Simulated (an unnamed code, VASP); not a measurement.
**W (Br/W(110)): VASP beside the unnamed code**

Aim: how closely do two programs agree when they are given the same cell, functional and k mesh? The cell is taken from a series of runs on this material, whose earlier steps may have relaxed, scaled, displaced or heated it; both programs get it as it stands.

Calculated with the unnamed code; plane waves, with VASP 6.6.1 beside it; LDA.

### Step 1. Set-up

The cell holds 16 atoms: 16 W. Cell: a = 5.473 Å, b = 5.473 Å, c = 27.063 Å, α = 90.0°, β = 90.0°, γ = 70.5°. Vacuum lies along c.

As a file:

```xyz
16
Lattice="4.4689 -3.1600 0.0000 4.4689 3.1600 0.0000 0.0000 0.0000 27.0634" Properties=species:S:1:pos:R:3
W     0.0000    0.0000    9.0000
W     2.2345    0.0000   11.2345
W     0.0000    0.0000   13.4225
W     2.2614    0.0000   15.5887
W     2.2345    1.5800    9.0000
W     4.4689    1.5800   11.2345
W     2.2345    1.5800   13.4566
W     4.4689    1.5463   15.5590
W     2.2345   -1.5800    9.0000
W     4.4689   -1.5800   11.2345
W     2.2345   -1.5800   13.4566
W     4.4689   -1.5463   15.5590
W     4.4689    0.0000    9.0000
W     6.7034    0.0000   11.2345
W     4.4689    0.0000   13.4000
W     6.6764    0.0000   15.5887
```

### Step 2. VASP: single point, LDA

A single point takes one fixed geometry, so differences don't come from the geometry; what else differs is listed under the comparison.

Lines of VASP's logs that name or quote its potential files are left out.

File INCAR:

```
SYSTEM = W
PREC = Accurate
ENCUT = 520
EDIFF = 1E-06
NELM = 120
ISMEAR = -1
SIGMA = 0.1
LREAL = .FALSE.
ALGO = Normal
GGA = PW92
NBANDS = 64
LASPH = .TRUE.
LORBIT = 11
LWAVE = .FALSE.
LCHARG = .FALSE.
ISIF = 2
LDIPOL = .TRUE.
IDIPOL = 3
DIPOL = 0.5 0.5 0.455
LVHAR = .TRUE.
GGA_COMPAT = .FALSE.
NELMDL = -8
KPAR = 4
```

File POSCAR:

```
W
1.0
    4.4689148570     -3.1600000000      0.0000000000
    4.4689148570      3.1600000000      0.0000000000
    0.0000000000      0.0000000000     27.0633793813
W
16
Direct
    0.0000000000      0.0000000000      0.3325527043
    0.2500000000      0.2500000000      0.4151165777
    0.0000000000      0.0000000000      0.4959644948
    0.2530158380      0.2530158380      0.5760055362
    0.0000000000      0.5000000000      0.3325527043
    0.2500000000      0.7500000000      0.4151165777
    0.0000000000      0.5000000000      0.4972248644
    0.2553338344      0.7446661656      0.5749106142
    0.5000000000      0.0000000000      0.3325527043
    0.7500000000      0.2500000000      0.4151165777
    0.5000000000      0.0000000000      0.4972248644
    0.7446661656      0.2553338344      0.5749106142
    0.5000000000      0.5000000000      0.3325527043
    0.7500000000      0.7500000000      0.4151165777
    0.5000000000      0.5000000000      0.4951353607
    0.7469841620      0.7469841620      0.5760055362
```

File KPOINTS:

```
Automatic mesh
0
Gamma
6 6 1
0 0 0
```

Potentials, in the order of the species: W (LDA family, release 64).

Run with:

```
mpirun -np 4 vasp_std
```

Numbers of over 12 decimals in the logs are rounded to 6 here.

The program printed:

```text
[banner, memory and clock lines left out]
running    4 mpi-ranks, on    1 nodes
 distrk:  each k-point on    1 cores,    4 groups
 distr:  one band on    1 cores,    1 groups

 POSCAR found type information on POSCAR W
 POSCAR found :  1 types and      16 ions
|                                                                             |
|               ----> ADVICE to this user running VASP <----                  |
|                                                                             |
|     You enforced a specific xc type in the INCAR file but a different       |
|     [... a line on the potential file left out ...]
|     I HOPE YOU KNOW WHAT YOU ARE DOING!                                     |
|                                                                             |

 LDA part: xc-table for (Slater(with rela. corr.)+PW92), standard interpolation
 POSCAR, INCAR and KPOINTS ok, starting setup
 FFT: planning ... GRIDC
 FFT: planning ... GRID_SOFT
 FFT: planning ... GRID
 WAVECAR not read
 entering main loop
       N       E                     dE             d eps       ncg     rms          rms(c)
DAV:   1     0.511820323194E+03    0.51182E+03   -0.34733E+04  1664   0.117E+03
DAV:   2    -0.149529159015E+03   -0.66135E+03   -0.62513E+03  2432   0.236E+02
DAV:   3    -0.221947676480E+03   -0.72419E+02   -0.69577E+02  2032   0.769E+01
DAV:   4    -0.226946508981E+03   -0.49988E+01   -0.49056E+01  2672   0.186E+01
DAV:   5    -0.227116533496E+03   -0.17002E+00   -0.16871E+00  2648   0.362E+00
DAV:   6    -0.227124286974E+03   -0.77535E-02   -0.77097E-02  2824   0.650E-01
DAV:   7    -0.227124656023E+03   -0.36905E-03   -0.36714E-03  2648   0.129E-01
DAV:   8    -0.227124686891E+03   -0.30868E-04   -0.30734E-04  2808   0.264E-02    0.753E+01
DAV:   9    -0.219728256875E+03    0.73964E+01   -0.36811E+01  2520   0.176E+01    0.374E+01
DAV:  10    -0.409045414215E+03   -0.18932E+03   -0.10714E+03  3024   0.101E+02    0.447E+01
DAV:  11    -0.220896035868E+03    0.18815E+03   -0.58971E+02  2936   0.724E+01    0.236E+01
DAV:  12    -0.211312505107E+03    0.95835E+01   -0.19523E+02  2816   0.406E+01    0.484E+00
DAV:  13    -0.214401517097E+03   -0.30890E+01   -0.37622E+01  2680   0.162E+01    0.458E+00
DAV:  14    -0.214148244497E+03    0.25327E+00   -0.41558E+00  2560   0.623E+00    0.347E+00
[...]
DAV:  29    -0.214036585399E+03   -0.45845E-04   -0.21554E-06  1512   0.441E-03    0.119E-02
DAV:  30    -0.214036647067E+03   -0.61668E-04   -0.31107E-06  1536   0.408E-03    0.800E-03
DAV:  31    -0.214036691451E+03   -0.44384E-04   -0.26291E-06  1528   0.361E-03    0.597E-03
DAV:  32    -0.214036712020E+03   -0.20569E-04   -0.18489E-06  1480   0.362E-03    0.432E-03
DAV:  33    -0.214036715950E+03   -0.39304E-05   -0.43266E-07  1192   0.258E-03    0.325E-03
DAV:  34    -0.214036723419E+03   -0.74691E-05   -0.14829E-06  1408   0.279E-03    0.296E-03
DAV:  35    -0.214036725372E+03   -0.19525E-05   -0.57861E-07  1184   0.240E-03    0.177E-03
DAV:  36    -0.214036725750E+03   -0.37815E-06   -0.31932E-07  1144   0.175E-03
   1 F= -.21403673E+03 E0= -.21383878E+03  d E =-.395895E+00
```

From OUTCAR (step 2):

```text
ion  position               nearest neighbor table
   1  0.000  0.000  0.333-   5 2.74   9 2.74   5 2.74   9 2.74   6 2.74  10 2.74  13 3.16  13 3.16
                             2 3.16  14 3.16
   2  0.250  0.250  0.415-   7 2.73  11 2.73  10 2.74   6 2.74   6 2.74  10 2.74   5 2.74   9 2.74
                            15 3.11   3 3.13  14 3.16  14 3.16  13 3.16   1 3.16
   3  0.000  0.000  0.496-   8 2.68  12 2.68  10 2.70   6 2.70  11 2.74   7 2.74   7 2.74  11 2.74
                             2 3.13  14 3.13   4 3.13  16 3.13  15 3.16  15 3.16
   4  0.253  0.253  0.576-   7 2.65  11 2.65   8 2.70  12 2.70   8 2.78  12 2.78  15 3.11   3 3.13
                            16 3.16  16 3.16
   5  0.000  0.500  0.333-   1 2.74  13 2.74   1 2.74  13 2.74   2 2.74  14 2.74   9 3.16   9 3.16
                             6 3.16  10 3.16
   6  0.250  0.750  0.415-  15 2.68   3 2.70  14 2.74   2 2.74   2 2.74  14 2.74   1 2.74  13 2.74
                            11 3.15   7 3.15  10 3.16  10 3.16   5 3.16   9 3.16
   7  0.000  0.500  0.497-   4 2.65  16 2.65  14 2.73   2 2.73   3 2.74   3 2.74  15 2.74  15 2.74
                            12 3.07   8 3.07   6 3.15  10 3.15  11 3.16  11 3.16
   8  0.255  0.745  0.575-  15 2.66   3 2.68   4 2.70  16 2.70   4 2.78  16 2.78  11 3.07   7 3.07
                            12 3.09  12 3.23
   9  0.500  0.000  0.333-   1 2.74  13 2.74  13 2.74   1 2.74   2 2.74  14 2.74   5 3.16   5 3.16
                             6 3.16  10 3.16
  10  0.750  0.250  0.415-  15 2.68   3 2.70  14 2.74   2 2.74  14 2.74   2 2.74   1 2.74  13 2.74
                            11 3.15   7 3.15   6 3.16   6 3.16   5 3.16   9 3.16
  11  0.500  0.000  0.497-   4 2.65  16 2.65  14 2.73   2 2.73   3 2.74   3 2.74  15 2.74  15 2.74
                            12 3.07   8 3.07   6 3.15  10 3.15   7 3.16   7 3.16
  12  0.745  0.255  0.575-  15 2.66   3 2.68   4 2.70  16 2.70   4 2.78  16 2.78  11 3.07   7 3.07
                             8 3.09   8 3.23
  13  0.500  0.500  0.333-   5 2.74   9 2.74   9 2.74   5 2.74   6 2.74  10 2.74   1 3.16   1 3.16
                             2 3.16  14 3.16
  14  0.750  0.750  0.415-   7 2.73  11 2.73  10 2.74   6 2.74  10 2.74   6 2.74   5 2.74   9 2.74
                            15 3.11   3 3.13   2 3.16   2 3.16  13 3.16   1 3.16
  15  0.500  0.500  0.495-   8 2.66  12 2.66  10 2.68   6 2.68  11 2.74   7 2.74  11 2.74   7 2.74
                             4 3.11  16 3.11  14 3.11   2 3.11   3 3.16   3 3.16
  16  0.747  0.747  0.576-   7 2.65  11 2.65   8 2.70  12 2.70   8 2.78  12 2.78  15 3.11   3 3.13
                             4 3.16   4 3.16

  LATTYP: Found a base centered orthorhombic cell.
 ALAT       =     6.3200000000
 B/A-ratio  =     1.4142135623
 C/A-ratio  =     4.2821802819

 Subroutine GETGRP returns: Found  4 space group operations
 (whereof  4 operations were pure point group operations)

The static configuration has the point symmetry C_2v.

 Found     13 irreducible k-points:

   k-points           NKPTS =     13   k-points in BZ     NKDIM =     13   number of bands    NBANDS=     64

   dimension x,y,z NGX =    42 NGY =   42 NGZ =  210
   dimension x,y,z NGXF=    84 NGYF=   84 NGZF=  420

   ENCUT  =  520.0 eV  38.22 Ry    6.18 a.u.  10.18 10.18 50.32*2*pi/ulx,y,z

   NELECT =      96.0000    total number of electrons

 k-points in reciprocal lattice and weights: Automatic mesh
   0.00000000  0.00000000  0.00000000       0.028
   0.16666667  0.00000000  0.00000000       0.111
   0.33333333 -0.00000000  0.00000000       0.111
   0.50000000 -0.00000000  0.00000000       0.056
   0.16666667  0.16666667  0.00000000       0.056
   0.33333333  0.16666667  0.00000000       0.111
   0.50000000  0.16666667  0.00000000       0.111
  -0.33333333  0.16666667  0.00000000       0.111
  -0.16666667  0.16666667  0.00000000       0.056
   0.33333333  0.33333333  0.00000000       0.056
   0.50000000  0.33333333  0.00000000       0.111
  -0.33333333  0.33333333  0.00000000       0.056
   0.50000000  0.50000000  0.00000000       0.028

 dipolmoment           0.000000      0.000000     -0.018093 electrons x Angstroem

 average (electrostatic) potential at core
       1 -46.7680       2 -46.8239       3 -46.7611       4 -46.6876       5 -46.7623
       6 -46.8207       7 -46.7759       8 -46.6883       9 -46.7623      10 -46.8207
      11 -46.7759      12 -46.6883      13 -46.7656      14 -46.8239      15 -46.7589
      16 -46.6876

 E-fermi :  -0.7781

 k-point     1 :       0.0000    0.0000    0.0000
  band No.  band energies     occupation
    ...
     38      -2.0938      2.00000
     39      -2.0921      2.00000
     40      -1.9942      1.99999
     41      -1.7401      1.99987
     42      -1.1047      1.92651
     43      -0.2864      0.01454
     44      -0.0806      0.00187
     45      -0.0406      0.00125
     46       0.0088      0.00076
     47       0.0119      0.00074
    ...

 k-point     2 :       0.1667    0.0000    0.0000
  band No.  band energies     occupation
    ...
     40      -1.8609      1.99996
     41      -1.5378      1.99900
     42      -1.2848      1.98748
     43      -0.7532      0.87638
     44      -0.7314      0.77092
     45      -0.6655      0.49001
     46      -0.4644      0.08324
     47      -0.4422      0.06723
     48      -0.4094      0.04888
     49      -0.2110      0.00687
    ...

 k-point     3 :       0.3333   -0.0000    0.0000
  band No.  band energies     occupation
    ...
     45      -1.5019      1.99856
     46      -1.2162      1.97529
     47      -1.0319      1.85361
     48      -0.8072      1.14482
     49      -0.7453      0.83764
     50      -0.4695      0.08738
     51      -0.2956      0.01593
     52      -0.0572      0.00148
     53       0.2315      0.00008
     54       0.4844      0.00001
    ...

  Total      -29.5896602    -35.1964064    -13.1572346      0.0000000      0.0000000      0.0000000
  in kB      -62.0225155    -73.7747458    -27.5787143      0.0000000      0.0000000      0.0000000
  external PRESSURE =     -54.4586585 kB  Pullay stress =       0.0000000 kB

  energy-cutoff  :      520.00
  volume of cell :      764.37
      direct lattice vectors                 reciprocal lattice vectors
     4.468914857 -3.160000000  0.000000000     0.111883984 -0.158227848  0.000000000
     4.468914857  3.160000000  0.000000000     0.111883984  0.158227848  0.000000000
     0.000000000  0.000000000 27.063379381     0.000000000  0.000000000  0.036950300

 POSITION                                       TOTAL-FORCE (eV/Angst)
 -----------------------------------------------------------------------------------
      0.00000      0.00000      9.00000        -0.000000      0.000000      1.044748
      2.23446      0.00000     11.23446        -0.014013      0.000000     -0.939832
      0.00000      0.00000     13.42248        -0.000000      0.000000      0.499863
      2.26141      0.00000     15.58866        -0.263521      0.000000     -0.463296
      2.23446      1.58000      9.00000         0.000000      0.000000      1.071400
      4.46891      1.58000     11.23446        -0.000000      0.042210     -1.018388
      2.23446      1.58000     13.45659         0.000000      0.000000     -0.092297
      4.46891      1.54629     15.55902        -0.000000      0.436221     -0.207379
      2.23446     -1.58000      9.00000        -0.000000      0.000000      1.071400
      4.46891     -1.58000     11.23446        -0.000000     -0.042210     -1.018388
      2.23446     -1.58000     13.45659         0.000000     -0.000000     -0.092297
      4.46891     -1.54629     15.55902        -0.000000     -0.436221     -0.207379
      4.46891      0.00000      9.00000        -0.000000      0.000000      1.038956
      6.70337      0.00000     11.23446         0.014013      0.000000     -0.939832
      4.46891      0.00000     13.40004        -0.000000      0.000000      0.716017
      6.67642      0.00000     15.58866         0.263521      0.000000     -0.463296
 -----------------------------------------------------------------------------------
    total drift:                               -0.000000      0.000000     -0.000150

  FREE ENERGIE OF THE ION-ELECTRON SYSTEM (eV)
  ---------------------------------------------------
  free  energy   TOTEN  =      -214.0367257500 eV

  energy  without entropy=     -213.6408305055  energy(sigma->0) =     -213.83877813

 vacuum level on the upper side and lower side of the slab         4.299         4.415

 total charge
# of ion       s       p       d       tot
------------------------------------------
    1        0.673   0.518   4.050   5.241
    2        0.676   0.688   4.211   5.575
    3        0.689   0.704   4.262   5.655
    4        0.687   0.531   4.118   5.335
    5        0.672   0.518   4.051   5.242
    6        0.681   0.691   4.225   5.597
    7        0.689   0.710   4.261   5.660
    8        0.686   0.541   4.113   5.339
    9        0.672   0.518   4.051   5.242
   10        0.681   0.691   4.225   5.597
   11        0.689   0.710   4.261   5.660
   12        0.686   0.541   4.113   5.339
   13        0.673   0.518   4.051   5.242
   14        0.676   0.688   4.211   5.575
   15        0.694   0.717   4.284   5.696
   16        0.687   0.531   4.118   5.335
--------------------------------------------------
tot         10.911   9.815  66.605  87.331

[... 3 further parts left out ...]
```

(Continued in part 2 of 2.)

[Lines on the potential files, build, host, timing and source positions are cut from VASP's logs without a mark.]

[Logs are printed without paths, hosts, clocks, repeated set-up lines and the standing remarks that a program may print on its own settings, such as how far it seeks lower states.]

[Hosts, paths, dates, database ids (printed as entryN), source tags and the programs' standing remarks are cut or masked in the printed files.]

[VASP runs that did not converge can be left out without a line of their own.]
